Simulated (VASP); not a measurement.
Level of theory: HSE06 screened hybrid, VASP's PBE PAW potentials (set 64) (plane waves; VASP).

Input for VASP

KPOINTS:
```
Automatic mesh
0
Gamma
1 1 1
0 0 0
```

### POSCAR
```
Ga32As31
1
   11.5222104216     0.0000000000     0.0000000000
    0.0000000000    11.5222104216     0.0000000000
    0.0000000000     0.0000000000    11.5222104216
Ga As
32 31
Direct
  0.4980790381   0.0009290031   0.0006370521
  0.7492192115   0.2510470478   0.9990921704
  0.7496383137   0.9986771786   0.2508315871
  0.0005475394   0.9995066853   0.9993914160
  0.2510978492   0.2479732638   0.0005702062
  0.5010034920   0.4993699894   0.9990674342
  0.7520336086   0.7493896089   0.0008402332
  0.2508379767   0.0010936881   0.2481620626
  0.4956414260   0.2456472617   0.2457637292
  0.7536690700   0.5034712456   0.2467098168
  0.5010063381   0.9986793940   0.4999393011
  0.7526024119   0.2478091065   0.5021526162
  0.7519409334   0.0013662295   0.7494590976
  0.9993875809   0.5019983380   0.0009093636
  0.2493626325   0.7505117480   0.9994812416
  0.0015315251   0.2505052843   0.2504955369
  0.2486168579   0.4993639629   0.2507876492
  0.5006401848   0.7516939253   0.2505082479
  0.9993251731   0.0011857229   0.5020666050
  0.2485889788   0.2507602685   0.4996238759
  0.4955103180   0.5044846850   0.5044999530
  0.7498521257   0.7516225932   0.4998183036
  0.2495274792   0.9995085480   0.7507244425
  0.5010529388   0.2506450641   0.7512265908
  0.7499153694   0.4994352952   0.7512344769
  0.9993347231   0.7491501860   0.2479157358
  0.0015105649   0.4996468168   0.4999777351
  0.2509726772   0.7496676144   0.5020364304
  0.9990704571   0.2479447925   0.7496222636
  0.2508582219   0.5020560628   0.7497571066
  0.4980902650   0.7492190349   0.7497741849
  0.0005754640   0.7507130352   0.7506067781
  0.6264855676   0.1252050061   0.1253486283
  0.8748630172   0.3736321663   0.1254062638
  0.8747949411   0.1254642709   0.3734936449
  0.1249128838   0.1250806625   0.1248355592
  0.3752307067   0.3766225996   0.1252798042
  0.6236030759   0.6248635157   0.1254581879
  0.8750918419   0.8752788768   0.1250164085
  0.3753745643   0.1253035816   0.3769735892
  0.8748946491   0.6247969509   0.3766784278
  0.6238379282   0.1257043163   0.6245521729
  0.8748292565   0.3763235747   0.6246813367
  0.8748378900   0.1252770938   0.8756294141
  0.1252974545   0.6249700998   0.1250377888
  0.3748861347   0.8750131425   0.1248986089
  0.1248631381   0.3750509104   0.3751692972
  0.3752492614   0.6249404802   0.3733819287
  0.6251334818   0.8750351969   0.3751873702
  0.1252195155   0.1250958548   0.6252525110
  0.3751716573   0.3735261787   0.6250528099
  0.6265449685   0.6248867146   0.6249330396
  0.8751213512   0.8752762085   0.6252907862
  0.3752401974   0.1251231558   0.8745852622
  0.6251619689   0.3752487115   0.8749765285
  0.8750993340   0.6250811743   0.8748741818
  0.1249439468   0.8751659225   0.3750025768
  0.1251022787   0.6252278610   0.6252210705
  0.3751738212   0.8753076856   0.6253227618
  0.1249765851   0.3749597697   0.8751138814
  0.3751721079   0.6249390257   0.8756301954
  0.6251465435   0.8752068809   0.8750090206
  0.1249811851   0.8750597308   0.8750276992
```

INCAR:
```
AEXX  =  0.25
GGA  =  PE   ! PBE
ALGO  =  Normal
PRECFOCK  =  Fast
ISIF  =  0
ENCUT  =  400   ! plane-wave cut-off (eV)
SYSTEM  =  Ga32As31
LREAL  =  Auto
NELMIN  =  4
EDIFF  =  1E-5   ! SCF stop (eV)
NELM  =  50   ! most electronic steps
HFSCREEN  =  0.2
LWAVE  =  .FALSE.
LCHARG  =  .FALSE.
SIGMA  =  0.05   ! width (eV)
NELECT  =  254.0
ISYM  =  0
LMAXMIX  =  4
ISMEAR  =  0   ! Gaussian
PREC  =  Normal
LHFCALC  =  .TRUE.
LASPH  =  .TRUE.
```

POTCAR, in this order: Ga As (PBE.64 set). Program: vasp_gam. Read from the step before: WAVECAR.

What VASP printed:

### OSZICAR
```
       N       E                     dE             d eps       ncg     rms          rms(c)
DAV:   1    -0.294426860616E+03   -0.29443E+03   -0.21347E+01   318   0.126E+01    0.131E+01
DAV:   2    -0.294544687734E+03   -0.11783E+00   -0.49570E-01   333   0.110E+00    0.871E+00
DAV:   3    -0.294497582562E+03    0.47105E-01   -0.34698E-02   360   0.324E-01    0.511E+00
DAV:   4    -0.294485099527E+03    0.12483E-01   -0.19653E-02   366   0.240E-01    0.292E+00
DAV:   5    -0.294485002971E+03    0.96556E-04   -0.12795E-02   357   0.188E-01    0.165E+00
DAV:   6    -0.294484852092E+03    0.15088E-03   -0.92349E-03   357   0.148E-01    0.924E-01
DAV:   7    -0.294484070138E+03    0.78195E-03   -0.59615E-03   357   0.969E-02    0.522E-01
DAV:   8    -0.294484251232E+03   -0.18109E-03   -0.50327E-03   366   0.556E-02    0.307E-01
DAV:   9    -0.294485144318E+03   -0.89309E-03   -0.64506E-03   348   0.441E-02    0.200E-01
DAV:  10    -0.294486485297E+03   -0.13410E-02   -0.82335E-03   339   0.447E-02    0.161E-01
DAV:  11    -0.294488120720E+03   -0.16354E-02   -0.98633E-03   357   0.476E-02    0.159E-01
DAV:  12    -0.294489935870E+03   -0.18152E-02   -0.11113E-02   339   0.518E-02    0.169E-01
DAV:  13    -0.294491778745E+03   -0.18429E-02   -0.11631E-02   351   0.566E-02    0.178E-01
DAV:  14    -0.294493463794E+03   -0.16850E-02   -0.11155E-02   342   0.606E-02    0.181E-01
DAV:  15    -0.294494831522E+03   -0.13677E-02   -0.97278E-03   351   0.620E-02    0.178E-01
DAV:  16    -0.294495804102E+03   -0.97258E-03   -0.76717E-03   360   0.599E-02    0.167E-01
DAV:  17    -0.294496398517E+03   -0.59441E-03   -0.54719E-03   342   0.549E-02    0.149E-01
DAV:  18    -0.294496701078E+03   -0.30256E-03   -0.35478E-03   360   0.481E-02    0.128E-01
DAV:  19    -0.294496818734E+03   -0.11766E-03   -0.20905E-03   357   0.401E-02    0.106E-01
DAV:  20    -0.294496841380E+03   -0.22646E-04   -0.11218E-03   366   0.320E-02    0.848E-02
DAV:  21    -0.294496827406E+03    0.13974E-04   -0.54302E-04   357   0.243E-02    0.651E-02
DAV:  22    -0.294496807333E+03    0.20074E-04   -0.23929E-04   357   0.180E-02    0.487E-02
DAV:  23    -0.294496792557E+03    0.14775E-04   -0.92577E-05   342   0.126E-02    0.348E-02
DAV:  24    -0.294496784585E+03    0.79723E-05   -0.32334E-05   225   0.902E-03
   1 F= -.29449678E+03 E0= -.29449416E+03  d E =-.525077E-02
```

**OUTCAR**
```
------------------------ aborting loop because EDIFF is reached ----------------------------------------
  volume of cell :     1529.70
      direct lattice vectors                 reciprocal lattice vectors
    11.522210422  0.000000000  0.000000000     0.086788903  0.000000000  0.000000000
     0.000000000 11.522210422  0.000000000     0.000000000  0.086788903  0.000000000
     0.000000000  0.000000000 11.522210422     0.000000000  0.000000000  0.086788903
  FREE ENERGIE OF THE ION-ELECTRON SYSTEM (eV)
  ---------------------------------------------------
  free  energy   TOTEN  =      -294.4967845849 eV

  energy  without entropy=     -294.4915338196  energy(sigma->0) =     -294.49415920

  exchange ACFDT corr.  =         0.00000000  see jH, gK, PRB 81, 115126
```
(Selected blocks of OUTCAR.)

The cell is charged, with a uniform compensating background. The supercell is sampled at Γ alone, which is coarse: total energies, pressure and levels can be off, energies of defects by several tenths of an eV.

The cell is a supercell with a defect, built from GaAs (zinc blende): vac_As, charge -3. The charge is that of the whole cell: the levels suggest that some of the added electrons fill the host's conduction band instead of the vacancy's own levels, so the energy shouldn't be taken for that of a localised -3 vacancy. It also holds no correction for the charge's periodic images. The cell's shape comes from a PBE relaxation. The run is not spin-polarised, so no state with unpaired spins was tried.
